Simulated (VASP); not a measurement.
# Settings for C: molecular dynamics at constant energy

C, Fd-3m (no. 227), 24 atoms in the cell. LDA, molecular dynamics; PAW potentials C (LDA set). VASP 6.6.1.

Wanted: spread of the conserved energy within 1 meV/atom; rise of the mean potential energy above the start within 2 meV/atom; mean pressure within 0.5 GPa.

Ensemble: NVE; Temperature set (K): 600.

POSCAR:
```
C
1.0
    0.0000000000      3.5667400000      3.5667400000
    3.5667400000      0.0000000000      3.5667400000
    5.3501100000      5.3501100000      0.0000000000
C
24
Direct
    0.3750000000      0.3750000000      0.2500000000
    0.3750000000      0.3750000000      0.5833333333
    0.3750000000      0.3750000000      0.9166666667
    0.3750000000      0.8750000000      0.2500000000
    0.3750000000      0.8750000000      0.5833333333
    0.3750000000      0.8750000000      0.9166666667
    0.8750000000      0.3750000000      0.2500000000
    0.8750000000      0.3750000000      0.5833333333
    0.8750000000      0.3750000000      0.9166666667
    0.8750000000      0.8750000000      0.2500000000
    0.8750000000      0.8750000000      0.5833333333
    0.8750000000      0.8750000000      0.9166666667
    0.2500000000      0.2500000000      0.1666666667
    0.2500000000      0.2500000000      0.5000000000
    0.2500000000      0.2500000000      0.8333333333
    0.2500000000      0.7500000000      0.1666666667
    0.2500000000      0.7500000000      0.5000000000
    0.2500000000      0.7500000000      0.8333333333
    0.7500000000      0.2500000000      0.1666666667
    0.7500000000      0.2500000000      0.5000000000
    0.7500000000      0.2500000000      0.8333333333
    0.7500000000      0.7500000000      0.1666666667
    0.7500000000      0.7500000000      0.5000000000
    0.7500000000      0.7500000000      0.8333333333
```

The series start from Time step (fs): 1; Electronic threshold (eV): 1e-5; Cutoff (eV): 400; k mesh: 2 × 2 × 2; Precision and projection: Accurate, reciprocal space; Electronic algorithm: Normal; Extrapolation between steps: IWAVPR 12, NELMIN 4. Each series keeps the choices made before it, and each single choice may use up half of a tolerance.

## Time step (fs)

| Time step (fs) | Spread of the conserved energy (meV/atom) | Rise of the mean potential energy above the start (meV/atom) | Mean pressure (GPa) | Time (s) |
|---|---|---|---|---|
| 3 | 5.2 | 38.2 | -13.73 | 48 |
| 2 | 2.2 | 37.1 | -13.83 | 70 |
| 1.5 | 1.3 | 36.7 | -13.87 | 84 |
| 1 | 0.6 | 36.6 | -13.89 | 113 |
| 0.5 (reference) | 0.1 | 36.6 | -13.90 | 201 |

## Electronic threshold (eV)

| Electronic threshold (eV) | Spread of the conserved energy (meV/atom) | Rise of the mean potential energy above the start (meV/atom) | Mean pressure (GPa) | Time (s) |
|---|---|---|---|---|
| 0.001 | 0.5 | 36.6 | -13.89 | 98 |
| 0.0001 | 0.5 | 36.6 | -13.88 | 114 |
| 1e-5 | 0.6 | 36.6 | -13.89 | 113 |
| 1e-6 | 0.5 | 36.6 | -13.89 | 138 |
| 1e-7 (reference) | 0.6 | 36.6 | -13.89 | 164 |

## Cutoff (eV)

| Cutoff (eV) | Spread of the conserved energy (meV/atom) | Rise of the mean potential energy above the start (meV/atom) | Mean pressure (GPa) | Time (s) |
|---|---|---|---|---|
| 300 | 0.6 | 36.5 | -33.15 | 64 |
| 360 | 0.5 | 36.6 | -18.83 | 74 |
| 400 | 0.5 | 36.6 | -13.89 | 98 |
| 460 | 0.5 | 36.6 | -10.28 | 121 |
| 520 | 0.5 | 36.6 | -10.07 | 149 |
| 580 (reference) | 0.5 | 36.6 | -10.64 | 166 |

## k mesh

| k mesh | Spread of the conserved energy (meV/atom) | Rise of the mean potential energy above the start (meV/atom) | Mean pressure (GPa) | Time (s) |
|---|---|---|---|---|
| 1 × 1 × 1 | 0.5 | 36.6 | 4.78 | 40 |
| 2 × 2 × 2 | 0.5 | 36.6 | -10.64 | 166 |
| 3 × 3 × 3 | 0.5 | 36.7 | -10.44 | 498 |
| 4 × 4 × 4 (reference) | 0.5 | 36.7 | -10.46 | 934 |

## Precision and projection

| Precision and projection | Spread of the conserved energy (meV/atom) | Rise of the mean potential energy above the start (meV/atom) | Mean pressure (GPa) | Time (s) |
|---|---|---|---|---|
| Accurate, reciprocal space | 0.5 | 36.6 | -10.64 | 166 |
| Accurate, Auto | 0.5 | 36.6 | -10.63 | 226 |
| Normal, Auto | 0.5 | 36.6 | -10.65 | 98 |
| Single, Auto | 0.5 | 36.6 | -10.64 | 211 |
| Low, On | 0.5 | 36.4 | -10.81 | 77 |

## Electronic algorithm

| Electronic algorithm | Spread of the conserved energy (meV/atom) | Rise of the mean potential energy above the start (meV/atom) | Mean pressure (GPa) | Time (s) |
|---|---|---|---|---|
| Normal | 0.5 | 36.4 | -10.81 | 77 |
| Fast | 0.5 | 36.4 | -10.81 | 73 |
| VeryFast | 0.5 | 36.3 | -10.81 | 68 |
| All | 0.5 | 36.3 | -10.81 | 78 |

## Extrapolation between steps

| Extrapolation between steps | Spread of the conserved energy (meV/atom) | Rise of the mean potential energy above the start (meV/atom) | Mean pressure (GPa) | Time (s) |
|---|---|---|---|---|
| IWAVPR 12, NELMIN 4 | 0.5 | 36.4 | -10.81 | 77 |
| NELMIN 2 | 0.5 | 36.4 | -10.81 | 59 |
| MAXMIX 40 | 0.5 | 36.4 | -10.81 | 81 |
| IWAVPR 11 | 1.0 | 36.3 | -10.81 | 83 |
| IWAVPR 0 | 2.2 | 35.9 | -10.84 | 108 |
| IWAVPR 13 | 0.5 | 36.4 | -10.81 | 84 |

## Question

The rows run from the loosest to the tightest. For each series: choose the loosest value from which every tighter one stays within half of the tolerance; for a choice without an order, such as the algorithm, keep the first row unless others stay within half of the tolerance and are at least 30 % faster, and then take the fastest.

## Answer

- Time step (fs): 1
- Electronic threshold (eV): 0.001
- Cutoff (eV): 580, the tightest run, since the next looser one already misses (convergence isn't shown beyond it)
- k mesh: 2 × 2 × 2
- Precision and projection: Low, On
- Electronic algorithm: Normal
- Extrapolation between steps: IWAVPR 12, NELMIN 4

## All choices together

| Input | Spread of the conserved energy (meV/atom) | Rise of the mean potential energy above the start (meV/atom) | Mean pressure (GPa) | Time (s) |
|---|---|---|---|---|
| defaults with a 3 fs step (naive) | 6.1 | 39.2 | 1.16 | 22 |
| chosen settings | 0.5 | 36.4 | -10.81 | 77 |
| reference settings throughout | 0.1 | 36.7 | -10.48 | 2327 |

The chosen settings stay within the tolerance of the reference run, but the reference itself isn't shown to be converged in: Cutoff (eV).

## The input

INCAR:
```
ALGO = Normal
ANDERSEN_PROB = 0.0
EDIFF = 0.001
ENCUT = 580
GGA = CA
IBRION = 0
ISIF = 2
ISMEAR = 0
ISYM = 0
KPAR = 4
LASPH = True
LCHARG = False
LREAL = On
LWAVE = False
MDALGO = 1
NELM = 60
NELMIN = 4
NSW = 40
POTIM = 1.0
PREC = Low
RANDOM_SEED = 403135 0 0
SIGMA = 0.05
TEBEG = 600
```

KPOINTS:
```
Automatic mesh
0
Monkhorst-Pack
  2 2 2
  0 0 0
```

Commands:
```
cat potpaw_LDA.64/C/POTCAR > POTCAR
mpirun -np 4 vasp_std > vasp.out
```

Limits: 40 fs of 24 atoms are too short for converged averages; the cell is only 4.1 Å across, so each atom moves in step with near copies of itself.

The chosen input took VASP 6.6.1 77 s on 4 cores (Intel Xeon Platinum 8375C @ 2.90GHz (Ice Lake)), a shared host.

## An input that fails: time step far too long

It runs to its end, but gives no usable result.

Changed tags against the starting input:
```
- NSW = 40
- POTIM = 1.0
+ NSW = 20
+ POTIM = 8.0
```
